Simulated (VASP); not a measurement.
```
N
1.0
    4.14736     0.00000     0.00000
    0.00000     4.14736     0.00000
    0.00000     0.00000     5.42877
N
4
Direct
  0.90428   0.90428   0.00000
  0.09572   0.09572   0.00000
  0.59572   0.40428   0.50000
  0.40428   0.59572   0.50000
```

These are PBEsol GGA, VASP's PBE PAW potentials (set 64) (plane waves; VASP 6.6.1) values and carry that method's errors. Numerical set-up: 400 eV cut-off, 6×6×4 Γ-centred mesh, Gaussian smearing of 0.010 eV, potentials N.

At this cut-off the stress carries a Pulay error, which pulls relaxed volumes low.

Q: Give the force on each atom (eV/Å).

A: 
```
atom      Fx      Fy     Fz
----  ------  ------  -----
N1     0.801   0.801  0.000
N2    -0.801  -0.801  0.000
N3    -0.801   0.801  0.000
N4     0.801  -0.801  0.000
```

Q: Give the stress tensor in GPa (positive for a compressed cell).

A: 
```
-5.81   0.00   0.00
 0.00  -5.81   0.00
 0.00   0.00  -3.27
```
The pressure is its mean diagonal, -4.96 GPa.

The structure comes from a computed database's N2 entry (P4_2/mnm); how it stands against other phases isn't given here. The cell was not relaxed at this level.
